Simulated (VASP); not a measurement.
LiBr (rock salt): the bulk modulus from VASP (plane waves, PAW) at several levels of theory. Static lattice, third-order Birch-Murnaghan fit over five volumes.

```csv
level,bulk modulus (GPa)
LDA,33.3
PBE,25.8
PBEsol,28.8
```

The cell of the LDA run:

```yaml
crystal:
  lattice:
    - [0.00000, 2.65629, 2.65629]
    - [2.65629, 0.00000, 2.65629]
    - [2.65629, 2.65629, 0.00000]
  atoms:
    - { symbol: Li, position: [0.00000, 0.00000, 0.00000] }
    - { symbol: Br, position: [0.50000, 0.50000, 0.50000] }
```

Only levels that ran to the end are used. Left out are those held back, those with too coarse a band path, GW runs whose mesh misses a band edge, hybrids' fits of cells that aren't cubic and levels without matching references; a question may draw on a part of the rest.

The compound is LiBr in the rock salt structure.
